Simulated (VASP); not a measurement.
Given:

```
CELL_PARAMETERS angstrom
      2.62059     1.51300     4.67438
     -2.62059     1.51300     4.67438
      0.00000    -3.02600     4.67438
ATOMIC_POSITIONS crystal
  Ca 0.50000 0.50000 0.50000
  Mn 0.00000 0.00000 0.00000
  F  0.91680 0.21122 0.64781
  F  0.08320 0.78878 0.35219
  F  0.64781 0.91680 0.21122
  F  0.35219 0.08320 0.78878
  F  0.21122 0.64781 0.91680
  F  0.78878 0.35219 0.08320
```

Computed with PBEsol GGA, VASP's PBE PAW potentials (set 64) (plane waves; VASP). Settings: 400 eV cut-off, 3×3×3 Γ-centred mesh, Fermi-Dirac smearing of 0.010 eV, potentials Ca_sv Mn_pv F.

At this cut-off the stress carries a Pulay error, which pulls relaxed volumes low. Energy and stress use the plane-wave basis of the starting cell. The run has a spin-polarised start. Other spin orders were not tried in this run.

Question: The ions, cell shape and volume are relaxed. Predict the relaxed structure.

Answer: 
```
CELL_PARAMETERS angstrom
      2.48417     1.43424     4.54477
     -2.48417     1.43424     4.54477
      0.00000    -2.86848     4.54477
ATOMIC_POSITIONS crystal
  Ca 0.50000 0.50000 0.50000
  Mn 0.00000 0.00000 0.00000
  F  0.95374 0.20465 0.61353
  F  0.04626 0.79535 0.38647
  F  0.61353 0.95374 0.20465
  F  0.38647 0.04626 0.79535
  F  0.20465 0.61353 0.95374
  F  0.79535 0.38647 0.04626
```
Space group R-3 (148), at a tolerance of 0.03 Å. The cell ends with 3.00 μB, on the sites 0.01 2.68 0.04 0.04 0.04 0.04 0.04 0.04 μB.

Question: How do energy and volume change from the first to the last step?

Answer: The energy (σ→0) changes by -55.7 meV/atom and the volume by -12.6 %, in 18 ionic steps.

The structure comes from a computed database's CaMnF6 entry (R-3); how it stands against other phases isn't given here. This run relaxes it. Symmetry was kept, so distortions that lower it aren't found. The k-mesh is coarse (spacing up to 0.51 per Å, 2π included), so the numbers may not be converged in it. The run is one of a series of settings (EDIFFG = -0.01, IBRION = 2, ISIF = 3, NSW = 50 against the base run), some of them coarse on purpose.
